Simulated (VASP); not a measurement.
Calculation: r2SCAN meta-GGA, VASP's PBE PAW potentials (set 64) (plane waves; VASP).

A VASP calculation is set up with these files.

**INCAR**
```
SYSTEM = MnSnI3
PREC = Accurate; ENCUT = 400; LREAL = .FALSE.
LASPH = .TRUE.
EDIFF = 1E-7; NELM = 100; ALGO = Normal
LMAXMIX = 4; LMIXTAU = .TRUE.
ISMEAR = -5
METAGGA = R2SCAN
MAGMOM = 0.0 0.0 0.0 0.0 5.0
ISPIN = 2
ISIF = 2
LWAVE = .FALSE.; LCHARG = .FALSE.; LORBIT = 11
NEDOS = 601
LEFG = .TRUE.
```

**POSCAR**
```
MnSnI3
1
    6.1090940253    -0.0000000000     0.0000000000
    0.0000000000     6.1090940253     0.0000000000
   -0.0000000000     0.0000000000     6.1090940253
Sn I Mn
1 3 1
Direct
  0.5000000000   0.5000000000   0.5000000000
  0.0000000000   0.5000000000   0.5000000000
  0.5000000000   0.0000000000   0.5000000000
  0.5000000000   0.5000000000   0.0000000000
  0.0000000000   0.0000000000   0.0000000000
```

KPOINTS:
```
Automatic mesh
0
Gamma
4 4 4
0 0 0
```

### KPOINTS_OPT
```
k-points along high-symmetry lines
10
Line-mode
Reciprocal
  0.000000   0.000000   0.000000 ! GAMMA
  0.000000   0.500000   0.000000 ! X

  0.000000   0.500000   0.000000 ! X
  0.500000   0.500000   0.000000 ! M

  0.500000   0.500000   0.000000 ! M
  0.000000   0.000000   0.000000 ! GAMMA

  0.000000   0.000000   0.000000 ! GAMMA
  0.500000   0.500000   0.500000 ! R

  0.500000   0.500000   0.500000 ! R
  0.000000   0.500000   0.000000 ! X

  0.500000   0.500000   0.500000 ! R
  0.500000   0.500000   0.000000 ! M
```

POTCAR, in this order: Sn_d I Mn_pv (PBE.64 set). Program: vasp_std.

Output of the run:

### OUTCAR
```
 ion  position               nearest neighbor table
   1  0.500  0.500  0.500-   2 3.05   3 3.05   4 3.05   4 3.05   3 3.05   2 3.05
   2  0.000  0.500  0.500-   1 3.05   1 3.05
   3  0.500  0.000  0.500-   1 3.05   1 3.05
   4  0.500  0.500  0.000-   1 3.05   1 3.05
   5  0.000  0.000  0.000-
  LATTYP: Found a simple cubic cell.
 ALAT       =     6.1090940253
 Subroutine PRICEL returns:
 Original cell was already a primitive cell.
 Subroutine GETGRP returns: Found 48 space group operations
The static configuration has the point symmetry O_h .
The dynamic configuration has the point symmetry O_h .
The overall configuration has the point symmetry O_h .
 Subroutine INISYM returns: Found 48 space group operations
 Subroutine IBZKPT returns following result:
 Found     10 irreducible k-points:

 Following reciprocal coordinates:
            Coordinates               Weight
  0.000000  0.000000  0.000000      1.000000
  0.250000  0.000000  0.000000      6.000000
  0.500000  0.000000  0.000000      3.000000
  0.250000  0.250000  0.000000     12.000000
  0.500000  0.250000  0.000000     12.000000
  0.500000  0.500000  0.000000      3.000000
  0.250000  0.250000  0.250000      8.000000
  0.500000  0.250000  0.250000     12.000000
  0.500000  0.500000  0.250000      6.000000
  0.500000  0.500000  0.500000      1.000000
   k-points           NKPTS =     10   k-points in BZ     NKDIM =     10   number of bands    NBANDS=     31
   number of dos      NEDOS =    601   number of ions     NIONS =      5
   total plane-waves  NPLWV =  64000
   dimension x,y,z NGX =    40 NGY =   40 NGZ =   40
   dimension x,y,z NGXF=    80 NGYF=   80 NGZF=   80
   ions per type =               1   3   1
   PREC   = accura    normal or accurate (medium, high low for compatibility)
   ISTART =      0    job   : 0-new  1-cont  2-samecut
   ICHARG =      2    charge: 1-file 2-atom 10-const
   ISPIN  =      2    spin polarized calculation?
   LNONCOLLINEAR =      F non collinear calculations
   LSORBIT =      F    spin-orbit coupling
   INIWAV =      1    electr: 0-lowe 1-rand  2-diag
   ENCUT  =  400.0 eV  29.40 Ry    5.42 a.u.   9.96  9.96  9.96*2*pi/ulx,y,z
   NELM   =    100;   NELMIN=  2; NELMDL= -5     # of ELM steps
   EDIFF  = 0.1E-06   stopping-criterion for ELM
   LREAL  =      F    real-space projection
   NLSPLINE    = F    spline interpolate recip. space projectors
   LMAXMIX     =    4 max onsite mixed and CHGCAR
   VOSKOWN=      0    Vosko Wilk Nusair interpolation
   EDIFFG = 0.1E-05   stopping-criterion for IOM
   NSW    =      0    number of steps for IOM
   NBLOCK =      1;   KBLOCK =      1    inner block; outer block
   IBRION =     -1    ionic relax: 0-MD 1-quasi-New 2-CG
   NFREE  =      0    steps in history (QN), initial steepest desc. (CG)
   ISIF   =      2    stress and relaxation
   ISYM   =      2    0-nonsym 1-usesym 2-fastsym
   TEIN   =    0.0    initial temperature
   TEBEG  =    0.0;   TEEND  =   0.0 temperature during run
   SMASS  =  -3.00    Nose mass-parameter (am)
   PSTRESS=    0.0 pullay stress
   NELECT =      48.0000    total number of electrons
   EFERMI =   0.00;   METHOD = LEGACY
   ISMEAR =    -5;   SIGMA  =   0.20  broadening in eV -4-tet -1-fermi 0-gaus
   IALGO  =     38    algorithm
   LDIAG  =      T    sub-space diagonalisation (order eigenvalues)
   IMIX   =      4    mixing-type and parameters
     AMIX     =   0.40;   BMIX     =  1.00
     AMIX_MAG =   1.60;   BMIX_MAG =  1.00
     AMIN     =   0.10
   METAGGA = R2SCAN    functional components
   VOSKOWN =     0    Vosko Wilk Nusair interpolation
   LHFCALC =     F    Hartree Fock is set to
   LHFONE  =     F    Hartree Fock one center treatment
   AEXX    =    0.0000 exact exchange contribution
...
```

### OSZICAR
```
       N       E                     dE             d eps       ncg     rms          rms(c)
DAV:   1     0.275156436977E+03    0.27516E+03   -0.19603E+04  1520   0.121E+03
DAV:   2    -0.770014917482E+02   -0.35216E+03   -0.33716E+03  1387   0.323E+02
DAV:   3    -0.120449366559E+03   -0.43448E+02   -0.42301E+02  1521   0.115E+02
DAV:   4    -0.122390913983E+03   -0.19415E+01   -0.19341E+01  1485   0.264E+01
DAV:   5    -0.122455272984E+03   -0.64359E-01   -0.64357E-01  1779   0.500E+00    0.794E+00
DAV:   6    -0.117231691183E+03    0.52236E+01   -0.84296E+00  1406   0.220E+01    0.806E+00
DAV:   7    -0.113469726610E+03    0.37620E+01   -0.14078E+00  1282   0.778E+00    0.583E+00
DAV:   8    -0.113526314618E+03   -0.56588E-01   -0.89538E-01  1310   0.568E+00    0.249E+00
DAV:   9    -0.112567095739E+03    0.95922E+00   -0.97868E-01  1282   0.659E+00    0.233E+00
DAV:  10    -0.113150680817E+03   -0.58359E+00   -0.36171E-01  1275   0.356E+00    0.408E-01
DAV:  11    -0.113148262526E+03    0.24183E-02   -0.10673E-01  1310   0.183E+00    0.291E-01
DAV:  12    -0.113168584053E+03   -0.20322E-01   -0.16527E-02  1324   0.813E-01    0.250E-01
DAV:  13    -0.113183504584E+03   -0.14921E-01   -0.18363E-02  1275   0.642E-01    0.108E-01
DAV:  14    -0.113183800654E+03   -0.29607E-03   -0.11202E-03  1415   0.154E-01    0.545E-02
DAV:  15    -0.113184598346E+03   -0.79769E-03   -0.40707E-04  1268   0.127E-01    0.290E-02
DAV:  16    -0.113184957335E+03   -0.35899E-03   -0.30367E-04  1268   0.993E-02    0.147E-02
DAV:  17    -0.113185070369E+03   -0.11303E-03   -0.59888E-05  1303   0.447E-02    0.516E-03
DAV:  18    -0.113185110147E+03   -0.39778E-04   -0.17964E-05  1352   0.267E-02    0.526E-03
DAV:  19    -0.113185121125E+03   -0.10978E-04   -0.63643E-06  1324   0.152E-02    0.222E-03
DAV:  20    -0.113185131616E+03   -0.10491E-04   -0.96765E-07  1295   0.553E-03    0.102E-03
DAV:  21    -0.113185127561E+03    0.40547E-05   -0.11930E-07  1143   0.213E-03    0.565E-04
DAV:  22    -0.113185128566E+03   -0.10049E-05   -0.14675E-08   882   0.840E-04    0.374E-04
DAV:  23    -0.113185131440E+03   -0.28744E-05   -0.29472E-08   861   0.114E-03    0.137E-04
DAV:  24    -0.113185131481E+03   -0.40345E-07   -0.61474E-09   761   0.470E-04
   1 F= -.11318513E+03 E0= -.11318513E+03  d E =0.000000E+00  mag=     5.9987
       N       E                     dE             ncg
       N       E                     dE             ncg
       N       E                     dE             ncg
       N       E                     dE             ncg
       N       E                     dE             ncg
       N       E                     dE             ncg
```

OUTCAR:
```
------------------------ aborting loop because EDIFF is reached ----------------------------------------
  FORCE on cell =-STRESS in cart. coord.  units (eV):
  Direction    XX          YY          ZZ          XY          YZ          ZX
  --------------------------------------------------------------------------------------
  Total        0.3431059      0.3431059      0.3431059      0.0000000      0.0000000     -0.0000000
  in kB        2.4110615      2.4110615      2.4110615      0.0000000      0.0000000     -0.0000000
  external PRESSURE =       2.4110615 kB  Pullay stress =       0.0000000 kB
  volume of cell :      228.00
      direct lattice vectors                 reciprocal lattice vectors
     6.109094025  0.000000000  0.000000000     0.163690393  0.000000000  0.000000000
     0.000000000  6.109094025  0.000000000     0.000000000  0.163690393  0.000000000
     0.000000000  0.000000000  6.109094025     0.000000000  0.000000000  0.163690393
 POSITION                                       TOTAL-FORCE (eV/Angst)
 -----------------------------------------------------------------------------------
      3.05455      3.05455      3.05455         0.000000      0.000000      0.000000
      0.00000      3.05455      3.05455         0.000000      0.000000      0.000000
      3.05455      0.00000      3.05455         0.000000      0.000000      0.000000
      3.05455      3.05455      0.00000         0.000000      0.000000      0.000000
      0.00000      0.00000      0.00000         0.000000      0.000000      0.000000
 -----------------------------------------------------------------------------------
    total drift:                               -0.000000      0.000000     -0.000000
  FREE ENERGIE OF THE ION-ELECTRON SYSTEM (eV)
  ---------------------------------------------------
  free  energy   TOTEN  =      -113.1851314805 eV

  energy  without entropy=     -113.1851314805  energy(sigma->0) =     -113.18513148

 total charge

# of ion       s       p       d       tot
------------------------------------------
    1        1.393   0.660  10.001  12.054
    2        1.510   2.823   0.014   4.347
    3        1.510   2.823   0.014   4.347
    4        1.510   2.823   0.014   4.347
    5        0.374   5.989   4.711  11.074
--------------------------------------------------
tot          6.298  15.118  14.753  36.169

 magnetization (x)

# of ion       s       p       d       tot
------------------------------------------
    1        0.007   0.002   0.000   0.009
    2        0.002   0.027   0.000   0.029
    3        0.002   0.027   0.000   0.029
    4        0.002   0.027   0.000   0.029
    5        0.356   0.003   4.643   5.003
--------------------------------------------------
tot          0.371   0.086   4.645   5.101
```
(Selected blocks of OUTCAR.)

The moments were started parallel, and other spin orders were not tried in this run. For a metal the tetrahedron method with Blöchl corrections gives inexact stress and forces.

The structure comes from an entry of the Crystallography Open Database listed as MnSnI3 (Pm-3m). It puts Mn alone on the large A site of an iodide perovskite, without near neighbours, which is implausible for so small an ion, so take this as a hypothetical cell and not as a known compound. The cell was relaxed first, which changed the volume by -9 %.
